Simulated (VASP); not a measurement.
A run of VASP 6.6.1 is set up as follows.

INCAR

```
SYSTEM = Si2WC3
PREC = Accurate
ENCUT = 600
EDIFF = 1E-7
ISMEAR = 0
SIGMA = 0.2
LREAL = .False.
LASPH = .True.
NELM = 120
ALGO = Normal
ISIF = 3
LWAVE = .False.
LCHARG = .False.
GGA = PE
IBRION = 2
NSW = 36
EDIFFG = -0.08
GGA_COMPAT = .False.
NELMIN = 4
```

Contents of KPOINTS:

```
Automatic mesh
0
Gamma
  5 5 3
  0 0 0
```

The input POSCAR:

```
Si2WC3
1.0
    4.0021878300      0.0000000000      0.0000000000
   -2.0010939100      3.4659963300      0.0000000000
    0.0000000000      0.0000000000      6.6651073800
Si W C
2 1 3
Direct
    0.3333333300      0.6666666700      0.0000000000
    0.6666666700      0.3333333300      0.0000000000
    0.0000000000      0.0000000000      0.5000000000
    0.0000000000      0.0000000000      0.7887809000
    0.0000000000      0.0000000000      0.2112191000
    0.0000000000      0.0000000000      0.0000000000
```

Potentials or basis: VASP PAW PBE potentials, release 64 (Si, W_sv, C).

Launch:

```sh
$ cat potpaw_PBE.64/Si/POTCAR potpaw_PBE.64/W_sv/POTCAR potpaw_PBE.64/C/POTCAR > POTCAR
$ mpirun -np 1 vasp_std > vasp.out
```

(1) What does it give for the band gap on the k mesh?

(2) Predict the relaxed volume.

Answers

(1) zero (bands 17 and 18 overlap by 0.77 eV).

(2) 17.69 Å³/atom.

Caveat: the k points lie up to 0.34 Å⁻¹ apart in the final cell, too coarse for converged energies and pressures of a metal; the highest band is partly filled, so the run has too few bands; spin-orbit coupling is left out, which moves the levels of the heavy elements.

The PBE cell relaxation behind this (6 atoms in its input) took 4.9 min (wall time) on one MPI rank of Intel Xeon (Emerald Rapids). The host was shared with other jobs, which can slow a run.
